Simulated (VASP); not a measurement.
# Puckered GeS monolayer in VASP, part 3 of 3

How does puckered GeS monolayer behave as a surface?

VASP 6.6.1; PBE with D3(BJ); plane waves and PAW (Ge, S).

So far. Step 2 (Surface relaxation): An edge in the plane moved by 5 %, while the plane waves stayed those of the start. The cell reached is therefore not relaxed on a basis of its own, and a second relaxation, which would tell, was not made. Step 3 (Vacuum level and density of states): The vacuum level lies 4.83 eV above the highest filled level at the upper face; both faces agree, as the slab has next to no dipole.

### 4. The slab in a field, field -0.1

A field across the slab, with the atoms held, gives the electronic response: the dipole changes linearly with the field, and the energy has a linear term from the slab's own dipole and a quadratic one from its polarisability.

INCAR reads:

```
SYSTEM = GeS
PREC = Normal
ENCUT = 340
EDIFF = 1E-06
NELM = 120
ISMEAR = -1
SIGMA = 0.05
LREAL = .FALSE.
ALGO = Fast
GGA = PE
IVDW = 12
NBANDS = 16
LORBIT = 11
LWAVE = .FALSE.
LCHARG = .FALSE.
KPAR = 2
IDIPOL = 3
LDIPOL = .TRUE.
DIPOL = 0.5 0.5 0.5
EFIELD = -0.1
LVHAR = .TRUE.
```

POSCAR reads:

```
GeS
1.0
    4.2594519951      0.0000000000      0.0000000000
    0.0000000000      3.7061558040      0.0000000000
    0.0000000000      0.0000000000     20.4400000000
Ge S
2 2
Direct
    0.0559060576      0.0000000000      0.4375605203
    0.5559060576      0.5000000000      0.5624394797
    0.4440939424      0.5000000000      0.4466891669
    0.9440939424      0.0000000000      0.5533108331
```

KPOINTS reads:

```
Automatic mesh
0
Gamma
8 8 1
0 0 0
```

PAW data sets: Ge and S (PBE family, release 64).

Started as:

```bash
mpirun -np 2 vasp_std
```

The program printed:

```text
[... set-up lines as in an earlier step ...]
 entering main loop
       N       E                     dE             d eps       ncg     rms          rms(c)
DAV:   1     0.119014769569E+03    0.11901E+03   -0.51545E+03   800   0.628E+02
DAV:   2    -0.990763427139E+00   -0.12001E+03   -0.11443E+03  1248   0.139E+02
DAV:   3    -0.181773001143E+02   -0.17187E+02   -0.17048E+02  1072   0.623E+01
DAV:   4    -0.186762276248E+02   -0.49893E+00   -0.49702E+00  1096   0.128E+01
DAV:   5    -0.186874957824E+02   -0.11268E-01   -0.11263E-01  1032   0.195E+00    0.877E+00
RMM:   6    -0.181828312350E+02    0.50466E+00   -0.82489E-01   830   0.386E+00    0.571E+00
RMM:   7    -0.181682532440E+02    0.14578E-01   -0.37982E-01   898   0.281E+00    0.142E+00
RMM:   8    -0.181469583153E+02    0.21295E-01   -0.54997E-02   896   0.128E+00    0.192E-01
RMM:   9    -0.181455648622E+02    0.13935E-02   -0.49909E-03  1041   0.486E-01    0.969E-02
RMM:  10    -0.181443774783E+02    0.11874E-02   -0.30805E-03  1004   0.278E-01    0.845E-02
RMM:  11    -0.181444229384E+02   -0.45460E-04   -0.81684E-04  1068   0.148E-01    0.535E-02
RMM:  12    -0.181449988192E+02   -0.57588E-03   -0.66943E-04   986   0.114E-01    0.547E-02
RMM:  13    -0.181452054212E+02   -0.20660E-03   -0.17286E-04  1086   0.608E-02    0.222E-02
RMM:  14    -0.181456420067E+02   -0.43659E-03   -0.57523E-05   990   0.385E-02    0.738E-03
RMM:  15    -0.181458191531E+02   -0.17715E-03   -0.20986E-05   970   0.201E-02    0.315E-03
RMM:  16    -0.181459021967E+02   -0.83044E-04   -0.10626E-05   919   0.130E-02    0.236E-03
RMM:  17    -0.181459393043E+02   -0.37108E-04   -0.65256E-06   904   0.900E-03    0.310E-03
RMM:  18    -0.181459526840E+02   -0.13380E-04   -0.16551E-06   799   0.475E-03    0.131E-03
RMM:  19    -0.181459671410E+02   -0.14457E-04   -0.11462E-06   780   0.364E-03    0.768E-04
RMM:  20    -0.181459730781E+02   -0.59371E-05   -0.44652E-07   617   0.234E-03    0.232E-04
RMM:  21    -0.181459780093E+02   -0.49312E-05   -0.27308E-07   632   0.189E-03    0.259E-04
RMM:  22    -0.181459791130E+02   -0.11037E-05   -0.72644E-08   429   0.147E-03    0.234E-04
RMM:  23    -0.181459794433E+02   -0.33028E-06   -0.20164E-08   344   0.127E-03
   1 F= -.19027759E+02 E0= -.19027759E+02  d E =-.174668E-07
```

It took 17 s on 2 MPI ranks of Intel Xeon Platinum 8559C (Emerald Rapids), shared host; peak memory 0.43 GiB.

From OUTCAR (step 4):

```text
 Found     25 irreducible k-points:

   NELECT =      20.0000    total number of electrons

 dipolmoment           0.000000      0.000000     -0.042552 electrons x Angstroem

 E-fermi :  -1.7576

 k-point     1 :       0.0000    0.0000    0.0000
  band No.  band energies     occupation
    ...
      6      -6.1667      2.00000
      7      -5.6964      2.00000
      8      -4.2990      2.00000
      9      -4.2550      2.00000
     10      -2.7147      2.00000
     11      -0.8920      0.00000
     12       0.3493      0.00000
     13       1.0558      0.00000
     14       1.6355      0.00000
     15       1.9229      0.00000
    ...

 k-point     2 :       0.1250    0.0000    0.0000
  band No.  band energies     occupation
    ...
      6      -5.8672      2.00000
      7      -5.6135      2.00000
      8      -4.2457      2.00000
      9      -3.8913      2.00000
     10      -2.9090      2.00000
     11      -0.7454      0.00000
     12       0.4746      0.00000
     13       0.6886      0.00000
     14       1.5917      0.00000
     15       1.7558      0.00000
    ...

 Edisp (eV)   -0.88178

  Total      -0.00444     0.00236     0.01428     0.00000     0.00000     0.00937
  in kB      -0.02206     0.01173     0.07093     0.00000     0.00000     0.04651
  external pressure =        0.02 kB  Pullay stress =        0.00 kB

 POSITION                                       TOTAL-FORCE (eV/Angst)
 -----------------------------------------------------------------------------------
      0.23813      0.00000      8.94374        -0.010025      0.000000      0.016239
      2.36786      1.85308     11.49626        -0.015011      0.000000      0.030689
      1.89160      1.85308      9.13033         0.005289      0.000000     -0.034728
      4.02132      0.00000     11.30967         0.019747      0.000000     -0.012200
 -----------------------------------------------------------------------------------
    total drift:                               -0.002415      0.000000      0.000005

  FREE ENERGIE OF THE ION-ELECTRON SYSTEM (eV)
  ---------------------------------------------------
  free  energy   TOTEN  =       -19.0277588302 eV

  energy  without entropy=      -19.0277588127  energy(sigma->0) =      -19.02775882

 vacuum level on the upper side and lower side of the slab         3.029         1.558

 total charge
# of ion       s       p       d       tot
------------------------------------------
    1        1.320   0.786   0.066   2.171
    2        1.322   0.782   0.066   2.170
    3        1.353   2.341   0.000   3.694
    4        1.353   2.339   0.000   3.693
--------------------------------------------------
tot          5.349   6.248   0.131  11.727

[... 9 parts as in an earlier step ...]

[... 5 further parts left out ...]
```

This step gave:

* electronic cycles: 23
* Fermi energy: -1.758 eV
* dipole moment: 0, 0, -0.04255 e·Å
* least direct gap on the k-mesh: 1.823 eV

Zero at the Fermi level. Planar average of the electrostatic potential against height:

```
height (Å)  planar average of the electrostatic potential (eV)
         0                                                4.05
         1                                                3.37
         2                                                3.47
         3                                                3.57
         4                                                3.67
         5                                                3.77
         6                                                3.86
         7                                                3.83
         8                                                1.44
         9                                               -12.5
        10                                               0.272
        11                                               -10.5
        12                                               -4.67
        13                                                3.60
        14                                                4.16
        15                                                4.28
        16                                                4.39
        17                                                4.49
        18                                                4.59
        19                                                4.69
        20                                                4.79
```

VASP counts the dipole in electrons times Å, so a positive number points the physical dipole along −c. A positive EFIELD is likewise a physical field along −c.

Energy at zero smearing: -19.02776 eV.

### 5. The slab in a field, field 0.1

Edit INCAR of step 4 so:

```diff
@@ -19,3 +19,3 @@
 DIPOL = 0.5 0.5 0.5
-EFIELD = -0.1
+EFIELD = 0.1
 LVHAR = .TRUE.
```

POSCAR is that of step 4.

KPOINTS is that of step 4.

Started as:

```bash
mpirun -np 2 vasp_std
```

The program printed:

```text
[... set-up lines as in an earlier step ...]
 entering main loop
       N       E                     dE             d eps       ncg     rms          rms(c)
DAV:   1     0.119065303415E+03    0.11907E+03   -0.51530E+03   800   0.628E+02
DAV:   2    -0.896458167428E+00   -0.11996E+03   -0.11453E+03  1232   0.139E+02
DAV:   3    -0.182078758289E+02   -0.17311E+02   -0.17160E+02  1104   0.625E+01
DAV:   4    -0.186756923996E+02   -0.46782E+00   -0.46613E+00  1080   0.127E+01
DAV:   5    -0.186874778483E+02   -0.11785E-01   -0.11768E-01  1104   0.193E+00    0.877E+00
RMM:   6    -0.181828234433E+02    0.50465E+00   -0.82450E-01   830   0.386E+00    0.571E+00
RMM:   7    -0.181682624721E+02    0.14561E-01   -0.38000E-01   894   0.281E+00    0.142E+00
RMM:   8    -0.181469514259E+02    0.21311E-01   -0.54823E-02   896   0.127E+00    0.190E-01
RMM:   9    -0.181455478654E+02    0.14036E-02   -0.50094E-03  1036   0.488E-01    0.958E-02
RMM:  10    -0.181443748224E+02    0.11730E-02   -0.30858E-03  1005   0.279E-01    0.822E-02
RMM:  11    -0.181444270061E+02   -0.52184E-04   -0.84722E-04  1072   0.150E-01    0.560E-02
RMM:  12    -0.181449984490E+02   -0.57144E-03   -0.65754E-04   988   0.113E-01    0.547E-02
RMM:  13    -0.181452108495E+02   -0.21240E-03   -0.17032E-04  1080   0.602E-02    0.234E-02
RMM:  14    -0.181456548264E+02   -0.44398E-03   -0.58815E-05   996   0.388E-02    0.694E-03
RMM:  15    -0.181458197953E+02   -0.16497E-03   -0.20607E-05   966   0.199E-02    0.313E-03
RMM:  16    -0.181459028155E+02   -0.83020E-04   -0.10718E-05   924   0.132E-02    0.251E-03
RMM:  17    -0.181459391708E+02   -0.36355E-04   -0.65480E-06   901   0.910E-03    0.332E-03
RMM:  18    -0.181459531108E+02   -0.13940E-04   -0.17503E-06   808   0.493E-03    0.121E-03
RMM:  19    -0.181459670520E+02   -0.13941E-04   -0.11513E-06   779   0.360E-03    0.646E-04
RMM:  20    -0.181459735405E+02   -0.64885E-05   -0.47561E-07   646   0.241E-03    0.254E-04
RMM:  21    -0.181459781449E+02   -0.46043E-05   -0.25413E-07   604   0.186E-03    0.313E-04
RMM:  22    -0.181459791336E+02   -0.98870E-06   -0.70016E-08   431   0.147E-03
   1 F= -.19027759E+02 E0= -.19027759E+02  d E =-.174674E-07
```

Wall time 21 s (2 MPI ranks); peak memory 0.42 GiB.

OUTCAR, selected parts (step 5):

```text
   NELECT =      20.0000    total number of electrons

 dipolmoment           0.000000      0.000000      0.042558 electrons x Angstroem

 E-fermi :  -1.7577

 k-point     1 :       0.0000    0.0000    0.0000
  band No.  band energies     occupation
    ...
      6      -6.1667      2.00000
      7      -5.6965      2.00000
      8      -4.2991      2.00000
      9      -4.2550      2.00000
     10      -2.7147      2.00000
     11      -0.8921      0.00000
     12       0.3492      0.00000
     13       1.0558      0.00000
     14       1.6376      0.00000
     15       1.9229      0.00000
    ...

 Edisp (eV)   -0.88178

  Total      -0.00449     0.00232     0.01427     0.00000     0.00000    -0.00937
  in kB      -0.02228     0.01153     0.07088     0.00000     0.00000    -0.04653
  external pressure =        0.02 kB  Pullay stress =        0.00 kB

 POSITION                                       TOTAL-FORCE (eV/Angst)
 -----------------------------------------------------------------------------------
      0.23813      0.00000      8.94374        -0.014993      0.000000     -0.030726
      2.36786      1.85308     11.49626        -0.010016      0.000000     -0.016221
      1.89160      1.85308      9.13033         0.019709      0.000000      0.012224
      4.02132      0.00000     11.30967         0.005300      0.000000      0.034722
 -----------------------------------------------------------------------------------
    total drift:                               -0.002480      0.000000      0.000029

  FREE ENERGIE OF THE ION-ELECTRON SYSTEM (eV)
  ---------------------------------------------------
  free  energy   TOTEN  =       -19.0277585204 eV

  energy  without entropy=      -19.0277585030  energy(sigma->0) =      -19.02775851

 vacuum level on the upper side and lower side of the slab         1.558         3.029

[... 9 parts as in an earlier step ...]

[... 8 further parts left out ...]
```

This step gave:

```
electronic cycles : 22
dipole moment     : 0, 0, 0.04256 e·Å
```

Zero at the Fermi level. Planar average of the electrostatic potential against height:

height (Å), planar average of the electrostatic potential (eV) and a bar from the least value:
```
      0.0        4.1 #############################
      0.5        4.8 ##############################
      1.0        4.7 ##############################
      1.5        4.7 ##############################
      2.0        4.6 ##############################
      2.5        4.6 ##############################
      3.0        4.5 ##############################
      3.5        4.5 #############################
      4.0        4.4 #############################
      4.5        4.4 #############################
      5.0        4.3 #############################
      5.5        4.3 #############################
      6.0        4.2 #############################
      6.5        4.2 #############################
      7.0        4.0 #############################
      7.5        3.5 ############################
      8.0        1.5 ########################
      8.5       -5.8 ############
      9.0      -12.5 
      9.5       -9.4 #####
     10.0        0.3 ######################
     10.5       -0.3 #####################
     11.0      -10.5 ###
     11.5      -12.1 #
     12.0       -4.7 ##############
     12.5        1.9 #########################
     13.0        3.5 ############################
     13.5        3.8 ############################
     14.0        3.9 ############################
     14.5        3.9 ############################
     15.0        3.8 ############################
     15.5        3.8 ############################
     16.0        3.7 ############################
     16.5        3.7 ############################
     17.0        3.6 ############################
     17.5        3.6 ############################
     18.0        3.5 ############################
     18.5        3.5 ############################
     19.0        3.4 ############################
     19.5        3.4 ############################
     20.0        3.3 ###########################
```

Energy at zero smearing: -19.02776 eV.

### 6. Derived quantities

This step: slab, PBE + D3(BJ); plane waves and PAW (VASP 6.6.1).

No new run; the numbers come from the runs before.

This step gave:

```yaml
polarisability_per_area_of_the_slab_or_monolayer: 0.3882 Å
ionisation_potential_at_the_upper_face: 4.832 eV
```

VASP counts both for electrons: a positive EFIELD is a field along -c, and a positive dipole, in electrons times A, points along -c. Field, by row:

```
EFIELD (eV/Å)  dipole along z (e Å)  energy change (eV)
         -0.1              -0.04255           -0.002127
            0                     0                   0
          0.1               0.04256           -0.002126
```

The polarisability is the slope of the dipole against the field, as a volume for each unit of area.

### 7. Outcome

| Quantity | Value |
| --- | --- |
| ionisation potential of the slab | 4.83 eV |
| polarisability per area of the slab or monolayer | 0.388 Å |

What this shows: The ionisation potential is 4.83 eV at both faces. The atom that ends on top (Ge) moved outwards by 0.06 Å, counted from the mean of all atoms. Semilocal band edges put the ionisation potential too low and the gap too small. The slab has a gap, so the level below the vacuum is counted from the highest filled level.

[Lines on the potential files, build, host, timing and source positions are cut from VASP's logs without a mark.]

[Logs are printed without paths, hosts, clocks, repeated set-up lines and the standing remarks that a program may print on its own settings, such as how far it seeks lower states.]

[Hosts, paths, dates, database ids (printed as entryN), source tags and the programs' standing remarks are cut or masked in the printed files.]

[In band tables of VASP the shares of atoms and orbitals are scaled to a sum of 1 inside the atoms' spheres.]

[Runs that stopped without an error message from VASP are left out.]
